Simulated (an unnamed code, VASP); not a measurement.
# Cross-check of C ((8,8) graphene nanotube bundle) between VASP and the unnamed code, part 2 of 2

One calculation is typed for both programs; each brings its own data sets. How far apart do they land? Of the first pair: The structure shown is the start of the unnamed-code relaxation below; VASP solves that cell, so the two are compared at the walk's first step.

VASP 6.6.1 and the unnamed code.

So far. Step 3 (VASP: single point, PBEsol, start cell, pair 1): The run ends at a pressure of 0.65 GPa, with forces up to 2.1 eV/Å.

**4. Comparison**

Known differences besides the potentials themselves: the cutoff is 420 eV in the unnamed code and 520 eV in VASP (PREC = Accurate, projectors in real space); the unnamed code makes its cores anew for this functional, VASP keeps those of its PBE data sets. Total energies have different zeros and are not compared.

Forces on 9 of the 191 atoms, those with the largest forces and the largest differences (eV/Å; atoms numbered as in POSCAR):

```csv
atom,"unnamed code x, y, z","VASP x, y, z"
C36,"-0.161, 0.471, 1.876","-0.158, 0.481, 1.878"
C66,"-0.894, 1.367, 1.267","-0.877, 1.360, 1.278"
C67,"0.488, -0.758, -0.983","0.480, -0.720, -0.931"
C68,"-1.391, 0.577, -0.014","-1.346, 0.539, -0.020"
C69,"1.485, -1.202, 0.789","1.499, -1.196, 0.775"
C97,"-0.906, 1.377, -1.294","-0.893, 1.370, -1.298"
C98,"0.488, -0.752, 1.005","0.479, -0.720, 0.956"
C99,"-0.140, 0.452, -1.860","-0.132, 0.462, -1.859"
C101,"1.486, -1.201, -0.803","1.508, -1.201, -0.788"
```

The forces differ by 8.8 meV/Å r.m.s., which is 3.4 % of the r.m.s. force of 0.263 eV/Å (both taken over all components). Where the cell holds vacuum, a pressure given here is an average over it and none of the material.

**5. The unnamed code: relaxation, PBEsol**

This run makes the geometry at which the two programs are then compared.

The structure compared here is the end of the unnamed-code relaxation.

This is the run of step 2 again, met here at its other cell.

**6. VASP: single point, PBEsol, relaxed atoms in a fixed cell, pair 2**

The same cell, functional, mesh and smearing now go to VASP, with its own data sets.

The input, INCAR:

```
SYSTEM = C
PREC = Accurate
ENCUT = 520
EDIFF = 1E-06
NELM = 120
ISMEAR = 0
SIGMA = 0.05
LREAL = Auto
ALGO = Normal
GGA = PS
NBANDS = 515
LORBIT = 11
LWAVE = .FALSE.
LCHARG = .FALSE.
ISIF = 2
LASPH = .TRUE.
GGA_COMPAT = .FALSE.
EFERMI = MIDGAP
```

The input, POSCAR:

```
C
1.0
   14.1501500000      0.0000000000      0.0000000000
   -7.0750800000     12.2543900000      0.0000000000
    0.0000000000      0.0000000000     14.7600000000
C
191
Direct
    0.4125500000      0.0713200000      0.0890900000
    0.4375400000      0.1277800000      0.0047200000
[... 1 atom line left out ...]
    0.4534500000      0.2870600000      0.0850200000
[... 28 atom lines left out ...]
    0.4001500000      0.0761000000      0.2575500000
    0.4291700000      0.1295300000      0.1721500000
    0.4540400000      0.2388300000      0.1703000000
    0.4469000000      0.2872900000      0.2521200000
    0.4177800000      0.3676100000      0.2446100000
    0.3933600000      0.3998000000      0.1626500000
[... 1 atom line left out ...]
    0.2703800000      0.4421000000      0.2473200000
[... 14 atom lines left out ...]
    0.6875600000      0.5696900000      0.3349800000
    0.7315700000      0.5585500000      0.2518000000
[... 6 atom lines left out ...]
    0.3059600000      0.9004300000      0.3377200000
    0.3444100000      0.9600100000      0.2560300000
    0.4030100000      0.0712200000      0.4213000000
    0.4113200000      0.1337200000      0.3427200000
    0.4266000000      0.2428900000      0.3432100000
    0.3940200000      0.3188000000      0.3994500000
    0.3808000000      0.3811500000      0.3292900000
    0.3098900000      0.4233700000      0.3308000000
    0.2602500000      0.4206700000      0.4138100000
[... 6 atom lines left out ...]
    0.6815200000      0.1098000000      0.3319300000
[... 5 atom lines left out ...]
    0.5902200000      0.6451300000      0.4174700000
    0.6172600000      0.6139600000      0.3343900000
    0.6872000000      0.5694600000      0.5016000000
    0.7313100000      0.5583600000      0.4185400000
    0.8323200000      0.5602400000      0.4191200000
[... 5 atom lines left out ...]
    0.3137100000      0.8971900000      0.5037300000
    0.3456600000      0.9564900000      0.4207700000
    0.4212600000      0.0671200000      0.5878800000
    0.4427000000      0.1269300000      0.5046500000
    0.4850100000      0.2381100000      0.5072800000
    0.4672700000      0.2817800000      0.5845800000
    0.4120900000      0.3417200000      0.5778300000
    0.3712600000      0.3497100000      0.4897500000
    0.3015500000      0.3976000000      0.4933300000
    0.2611000000      0.4147000000      0.5775900000
[... 6 atom lines left out ...]
    0.6812800000      0.1095900000      0.4986300000
[... 6 atom lines left out ...]
    0.6161300000      0.6128100000      0.5010200000
[... 1 atom line left out ...]
    0.7315800000      0.5589600000      0.5851900000
[... 7 atom lines left out ...]
    0.3559700000      0.9524200000      0.5873500000
[... 1 atom line left out ...]
    0.4475400000      0.1250500000      0.6710500000
    0.4679700000      0.2336100000      0.6700800000
    0.4567500000      0.2801400000      0.7514300000
    0.4185600000      0.3550500000      0.7468300000
    0.3844300000      0.3746900000      0.6608700000
    0.3072600000      0.4104000000      0.6614800000
[... 56 atom lines left out ...]
    0.3564200000      0.9536200000      0.9216700000
```

The input, KPOINTS:

```
Automatic mesh
0
Gamma
1 1 1
0 0 0
```

The projector-augmented-wave data sets are C (PBE family, release 64).

Launch:

```console
$ export OMP_NUM_THREADS=3
$ mpirun -np 1 vasp_gam
```

Numbers of over 12 decimals in the logs are rounded to 6 here.

The log of the run:

```text
[banner, memory and clock lines left out]
running    1 mpi-ranks, on    1 nodes
[...]
Offloading initialized ...    1 GPUs detected
[...]
[... a notice as in an earlier step ...]

 LDA part: xc-table for (Slater+PW92), standard interpolation
 POSCAR, INCAR and KPOINTS ok, starting setup
[...]
entering main loop
       N       E                     dE             d eps       ncg     rms          rms(c)
DAV:   1     0.720037125362E+04    0.72004E+04   -0.40505E+05  1046   0.140E+03
DAV:   2    -0.986293217860E+03   -0.81867E+04   -0.77632E+04  1548   0.339E+02
DAV:   3    -0.190796291740E+04   -0.92167E+03   -0.90983E+03  1236   0.119E+02
DAV:   4    -0.193980796604E+04   -0.31845E+02   -0.31736E+02  1300   0.247E+01
[...]
DAV:  22    -0.182167906187E+04   -0.72235E-05   -0.35792E-06   828   0.179E-03    0.233E-03
DAV:  23    -0.182167906456E+04   -0.26864E-05   -0.66670E-07   764   0.106E-03    0.627E-04
DAV:  24    -0.182167906539E+04   -0.82971E-06   -0.16641E-07   748   0.567E-04
   1 F= -.18216791E+04 E0= -.18216752E+04  d E =-.766670E-02
```

From OUTCAR (step 6):

```text
  FREE ENERGIE OF THE ION-ELECTRON SYSTEM (eV)
  ---------------------------------------------------
  free  energy   TOTEN  =     -1821.6790653906 eV

  energy  without entropy=    -1821.6713986930  energy(sigma->0) =    -1821.67523204
```

The run ends at a pressure of 0.66 GPa, with forces up to 0.062 eV/Å.

**7. Differences**

Both answers:

```
              quantity  unnamed  VASP  difference
gap on the k mesh (eV)   0.141  0.141       0.000
```

The largest component of a force difference here is 48 meV/Å. A gap on the mesh is an upper bound, since the band edges may lie between its points. Where the cell holds vacuum, a pressure given here is an average over it and none of the material.

**8. Summary of results**

| Quantity | Value |
| --- | --- |
| r.m.s. force difference (single point, PBEsol, start cell, pair 1) | 3.4 % of the r.m.s. force |
| difference in gap on the k mesh (single point, PBEsol, relaxed atoms in a fixed cell, pair 2) | -1.5e-4 eV |
| r.m.s. force difference (single point, PBEsol, relaxed atoms in a fixed cell, pair 2) | 9.6 meV/Å |

What this shows: The r.m.s. force difference is 3.4 % of the r.m.s. force (single point, PBEsol, start cell, pair 1), beyond the 3 % picked in this series as the mark of a large difference. How closely two codes agree says nothing of how well the functional describes the real material.

[Lines on the potential files, build, host, timing and source positions are cut from VASP's logs without a mark.]

[Logs are printed without paths, hosts, clocks, repeated set-up lines and the standing remarks that a program may print on its own settings, such as how far it seeks lower states.]

[Hosts, paths, dates, database ids (printed as entryN), source tags and the programs' standing remarks are cut or masked in the printed files.]

[VASP runs that did not converge can be left out without a line of their own.]
